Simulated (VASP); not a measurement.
OSZICAR of a VASP run on Cr (distorted bcc cell, AFM order):

OSZICAR:
```
       N       E                     dE             d eps       ncg     rms          rms(c)
DAV:   1     0.198330706866E+03    0.19833E+03   -0.12574E+04 19088   0.154E+03
DAV:   2    -0.149699128632E+02   -0.21330E+03   -0.21164E+03 19744   0.455E+02
DAV:   3    -0.219813410130E+02   -0.70114E+01   -0.69745E+01 24984   0.938E+01
DAV:   4    -0.220743195973E+02   -0.92979E-01   -0.92840E-01 22512   0.110E+01
DAV:   5    -0.220763509966E+02   -0.20314E-02   -0.20314E-02 26288   0.125E+00    0.189E+01
DAV:   6    -0.190284334221E+02    0.30479E+01   -0.18191E+01 20736   0.515E+01    0.496E+00
DAV:   7    -0.190503141508E+02   -0.21881E-01   -0.29551E-01 21384   0.751E+00    0.304E+00
DAV:   8    -0.190499899354E+02    0.32422E-03   -0.19647E-02 25688   0.165E+00    0.108E+00
DAV:   9    -0.190441033407E+02    0.58866E-02   -0.23432E-02 23208   0.135E+00    0.302E-01
DAV:  10    -0.190449332791E+02   -0.82994E-03   -0.25470E-03 27576   0.577E-01    0.133E-01
DAV:  11    -0.190451421159E+02   -0.20884E-03   -0.20075E-03 25176   0.258E-01    0.927E-02
DAV:  12    -0.190452874943E+02   -0.14538E-03   -0.28674E-03 23736   0.342E-01    0.430E-02
DAV:  13    -0.190453248375E+02   -0.37343E-04   -0.31998E-04 23648   0.131E-01    0.270E-02
DAV:  14    -0.190453361975E+02   -0.11360E-04   -0.11725E-04 23176   0.589E-02    0.146E-02
DAV:  15    -0.190453400785E+02   -0.38810E-05   -0.14647E-04 23776   0.703E-02    0.302E-03
DAV:  16    -0.190453406406E+02   -0.56215E-06   -0.76392E-06 21968   0.199E-02
   1 F= -.19045341E+02 E0= -.19045442E+02  d E =0.304808E-03  mag=    -0.0000
```

Which electronic solver shows in the log?

It is blocked Davidson (ALGO = Normal, or the opening steps of other solvers). The INCAR had ALGO = Normal.

How was spin treated?

Collinear spin (ISPIN = 2): the summary line carries one mag value, 0.00 μB in the cell.

Can the final energy be trusted as converged?

The calculation finished and met its thresholds. It stopped with EDIFF = 1E-6, NELM = 100 (PBE GGA, plane waves, VASP's PBE PAW potentials (set 64)).

The crystal is Cr with AFM order in a distorted bcc cell: the axes are strained to 2.816, 2.844 and 2.888 Å, and the second atom is shifted off the body centre along the first axis. Neither cell nor atoms were relaxed, so the energy is not that of ideal bcc Cr. The run is one of a series of settings (NUPDOWN = 0 against the base run), some of them coarse on purpose. The total moment is imposed (NUPDOWN), so this need not be the lowest spin state.
